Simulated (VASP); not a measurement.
Method: PBE GGA, VASP's PBE PAW potentials (set 64) (plane waves; VASP).

VASP input:

INCAR:
```
SYSTEM = BP(110) slab
PREC = Normal; ENCUT = 450; LREAL = .FALSE.
LASPH = .TRUE.
EDIFF = 1E-6; NELM = 100; NELMIN = 4
ALGO = Normal
ISMEAR = 0; SIGMA = 0.05
GGA = PE
LWAVE = .FALSE.; LCHARG = .FALSE.; LORBIT = 11
LVHAR = .TRUE.
DIPOL = 0.5 0.5 0.5
LDIPOL = .TRUE.; IDIPOL = 3
```

POSCAR:
```
BP(110) slab
1
    4.5462595402     0.0000000000     0.0000000000
    0.0000000000     3.2146911636     0.0000000000
    0.0000000000     0.0000000000    24.6647537898
P B
6 6
Direct
  0.2469645357   0.0000000000   0.6684612159
  0.2614700369   0.0000000000   0.5330085401
  0.7669423514   0.5000000000   0.5979864795
  0.2669423514   0.0000000000   0.4020135205
  0.7614700369   0.5000000000   0.4669914599
  0.7469645357   0.5000000000   0.3315387841
  0.4538982666   0.5000000000   0.6488069706
  0.0101662320   0.0000000000   0.5983013252
  0.5105585775   0.5000000000   0.5321932870
  0.0105585775   0.0000000000   0.4678067130
  0.5101662320   0.5000000000   0.4016986748
  0.9538982666   0.0000000000   0.3511930294
```

File KPOINTS:
```
Automatic mesh
0
Gamma
5 6 1
0 0 0
```

POTCAR, in this order: P B (PBE.64 set). Program: vasp_std. Read from the step before: WAVECAR.

Output

File OUTCAR:
```
 ion  position               nearest neighbor table
   1  0.247  0.000  0.668-   7 1.92   7 1.92   8 2.04
   2  0.261  0.000  0.533-   9 1.97   9 1.97  10 1.97   8 1.97
   3  0.767  0.500  0.598-   7 1.90   8 1.95   8 1.95   9 2.00
   4  0.267  0.000  0.402-  12 1.90  11 1.95  11 1.95  10 2.00
   5  0.761  0.500  0.467-  10 1.97  10 1.97   9 1.97  11 1.97
   6  0.747  0.500  0.332-  12 1.92  12 1.92  11 2.04
   7  0.454  0.500  0.649-   3 1.90   1 1.92   1 1.92
   8  0.010  0.000  0.598-   3 1.95   3 1.95   2 1.97   1 2.04
   9  0.511  0.500  0.532-   2 1.97   2 1.97   5 1.97   3 2.00
  10  0.011  0.000  0.468-   5 1.97   5 1.97   2 1.97   4 2.00
  11  0.510  0.500  0.402-   4 1.95   4 1.95   5 1.97   6 2.04
  12  0.954  0.000  0.351-   4 1.90   6 1.92   6 1.92
  LATTYP: Found a simple orthorhombic cell.
 ALAT       =     3.2146911636
 B/A-ratio  =     1.4142134684
 C/A-ratio  =     7.6725111479
 Subroutine PRICEL returns:
 Original cell was already a primitive cell.
 Subroutine GETGRP returns: Found  4 space group operations
The static configuration has the point symmetry C_1h.
 The point group associated with its full space group is C_2v.
The dynamic configuration has the point symmetry C_1h.
 Subroutine INISYM returns: Found  4 space group operations
 Subroutine IBZKPT returns following result:
 Found     12 irreducible k-points:

 Following reciprocal coordinates:
            Coordinates               Weight
  0.000000  0.000000  0.000000      1.000000
  0.200000  0.000000  0.000000      2.000000
  0.400000  0.000000  0.000000      2.000000
  0.000000  0.166667  0.000000      2.000000
  0.200000  0.166667  0.000000      4.000000
  0.400000  0.166667  0.000000      4.000000
  0.000000  0.333333  0.000000      2.000000
  0.200000  0.333333  0.000000      4.000000
  0.400000  0.333333  0.000000      4.000000
  0.000000  0.500000  0.000000      1.000000
  0.200000  0.500000  0.000000      2.000000
  0.400000  0.500000  0.000000      2.000000
   k-points           NKPTS =     12   k-points in BZ     NKDIM =     12   number of bands    NBANDS=     31
   number of dos      NEDOS =    301   number of ions     NIONS =     12
   total plane-waves  NPLWV =  55296
   dimension x,y,z NGX =    24 NGY =   18 NGZ =  128
   dimension x,y,z NGXF=    48 NGYF=   36 NGZF=  256
   ions per type =               6   6
   PREC   = normal    normal or accurate (medium, high low for compatibility)
   ISTART =      1    job   : 0-new  1-cont  2-samecut
   ICHARG =      0    charge: 1-file 2-atom 10-const
   ISPIN  =      1    spin polarized calculation?
   LNONCOLLINEAR =      F non collinear calculations
   LSORBIT =      F    spin-orbit coupling
   INIWAV =      1    electr: 0-lowe 1-rand  2-diag
   ENCUT  =  450.0 eV  33.07 Ry    5.75 a.u.   7.86  5.56 42.66*2*pi/ulx,y,z
   NELM   =    100;   NELMIN=  4; NELMDL=  0     # of ELM steps
   EDIFF  = 0.1E-05   stopping-criterion for ELM
   LREAL  =      F    real-space projection
   NLSPLINE    = F    spline interpolate recip. space projectors
   LMAXMIX     =    2 max onsite mixed and CHGCAR
   VOSKOWN=      0    Vosko Wilk Nusair interpolation
   EDIFFG = 0.1E-04   stopping-criterion for IOM
   NSW    =      0    number of steps for IOM
   NBLOCK =      1;   KBLOCK =      1    inner block; outer block
   IBRION =     -1    ionic relax: 0-MD 1-quasi-New 2-CG
   NFREE  =      0    steps in history (QN), initial steepest desc. (CG)
   ISIF   =      2    stress and relaxation
   ISYM   =      2    0-nonsym 1-usesym 2-fastsym
   TEIN   =    0.0    initial temperature
   TEBEG  =    0.0;   TEEND  =   0.0 temperature during run
   SMASS  =  -3.00    Nose mass-parameter (am)
   PSTRESS=    0.0 pullay stress
   NELECT =      48.0000    total number of electrons
   EFERMI =   0.00;   METHOD = LEGACY
   ISMEAR =     0;   SIGMA  =   0.05  broadening in eV -4-tet -1-fermi 0-gaus
...
```

**OSZICAR**
```
       N       E                     dE             d eps       ncg     rms          rms(c)
DAV:   1    -0.740240087762E+02   -0.74024E+02   -0.12488E-05   858   0.162E-02    0.384E-03
DAV:   2    -0.740240076983E+02    0.10779E-05   -0.44304E-06   828   0.116E-02    0.305E-03
DAV:   3    -0.740240076782E+02    0.20099E-07   -0.76546E-07   561   0.413E-03    0.212E-03
DAV:   4    -0.740240076938E+02   -0.15575E-07   -0.20038E-07   484   0.221E-03
   1 F= -.74024008E+02 E0= -.74024008E+02  d E =-.139010E-12
```

### OUTCAR
```
------------------------ aborting loop because EDIFF is reached ----------------------------------------
  FORCE on cell =-STRESS in cart. coord.  units (eV):
  Direction    XX          YY          ZZ          XY          YZ          ZX
  --------------------------------------------------------------------------------------
  Total        1.9947649     -1.6376338     -0.2009381      0.0000000      0.0000000      0.0000000
  in kB        8.8660877     -7.2787549     -0.8931050      0.0000000      0.0000000      0.0000000
  external PRESSURE =       0.2314093 kB  Pullay stress =       0.0000000 kB
  volume of cell :      360.47
      direct lattice vectors                 reciprocal lattice vectors
     4.546259540  0.000000000  0.000000000     0.219961045  0.000000000  0.000000000
     0.000000000  3.214691164  0.000000000     0.000000000  0.311071873  0.000000000
     0.000000000  0.000000000 24.664753790     0.000000000  0.000000000  0.040543685
 POSITION                                       TOTAL-FORCE (eV/Angst)
 -----------------------------------------------------------------------------------
      1.12276      0.00000     16.48743         0.020608      0.000000     -0.004086
      1.18871      0.00000     13.14652        -0.012191      0.000000      0.014472
      3.48672      1.60735     14.74919        -0.027289      0.000000     -0.003859
      1.21359      0.00000      9.91556        -0.027289      0.000000      0.003859
      3.46184      1.60735     11.51823        -0.012191      0.000000     -0.014472
      3.39589      1.60735      8.17732         0.020608      0.000000      0.004086
      2.06354      1.60735     16.00266         0.012462      0.000000     -0.015980
      0.04622      0.00000     14.75695         0.010419      0.000000     -0.004974
      2.32113      1.60735     13.12642        -0.004010      0.000000     -0.000261
      0.04800      0.00000     11.53834        -0.004010      0.000000      0.000261
      2.31935      1.60735      9.90780         0.010419      0.000000      0.004974
      4.33667      0.00000      8.66209         0.012462      0.000000      0.015980
 -----------------------------------------------------------------------------------
    total drift:                               -0.000856      0.000000      0.000007
  FREE ENERGIE OF THE ION-ELECTRON SYSTEM (eV)
  ---------------------------------------------------
  free  energy   TOTEN  =       -74.0240076938 eV

  energy  without entropy=      -74.0240076938  energy(sigma->0) =      -74.02400769

 total charge

# of ion       s       p       d       tot
------------------------------------------
    1        1.039   1.518   0.000   2.557
    2        0.995   1.571   0.000   2.566
    3        0.996   1.589   0.000   2.585
    4        0.996   1.589   0.000   2.585
    5        0.995   1.571   0.000   2.566
    6        1.039   1.518   0.000   2.557
    7        0.722   1.114   0.000   1.836
    8        0.668   1.222   0.000   1.890
    9        0.669   1.246   0.000   1.915
   10        0.669   1.246   0.000   1.915
   11        0.668   1.222   0.000   1.890
   12        0.722   1.114   0.000   1.836
--------------------------------------------------
tot         10.175  16.521   0.000  26.696
```
(Selected blocks of OUTCAR.)

At this cut-off the stress carries a Pulay error, which pulls relaxed volumes low.

The cell is a thin slab with vacuum, built from BP (zinc blende): (110) face.
